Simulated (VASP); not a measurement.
Input:

```
CuCl
1.0
    0.00000     2.67382     2.67382
    2.67382     0.00000     2.67382
    2.67382     2.67382     0.00000
Cu Cl
1 1
Direct
  0.00000   0.00000   0.00000
  0.25000   0.25000   0.25000
```

All values below come from r2SCAN meta-GGA, VASP's PBE PAW potentials (set 64) (plane waves; VASP). Settings: 400 eV cut-off, 10×10×10 Γ-centred mesh, tetrahedra with Blöchl corrections, potentials Cu Cl.

Problem. Give the energies of bands 2 to 11 at the high-symmetry points, in eV from the valence-band maximum.

Solution. 
| band | Γ | X | U | L | W |
|---|---|---|---|---|---|
| 2 | -5.35 | -7.06 | -6.71 | -7.12 | -6.48 |
| 3 | -5.35 | -5.48 | -6.07 | -5.33 | -6.24 |
| 4 | -5.35 | -5.48 | -5.42 | -5.33 | -5.57 |
| 5 | -1.58 | -1.74 | -1.84 | -1.51 | -1.81 |
| 6 | -1.58 | -1.45 | -1.51 | -1.51 | -1.69 |
| 7 | 0.00 | -1.38 | -1.42 | -1.46 | -1.39 |
| 8 | 0.00 | -1.19 | -1.09 | -0.61 | -1.19 |
| 9 | 0.00 | -1.19 | -0.94 | -0.61 | -0.84 |
| 10 | 0.96 | 3.65 | 4.51 | 3.36 | 5.32 |
| 11 | 7.19 | 4.90 | 5.65 | 7.31 | 5.90 |

The gap is direct, 0.96 eV, from the valence maximum at Γ to the conduction minimum at Γ.

The structure comes from a measured CuCl entry (F-43m) of the Crystallography Open Database, whose conditions weren't checked. It was relaxed first.
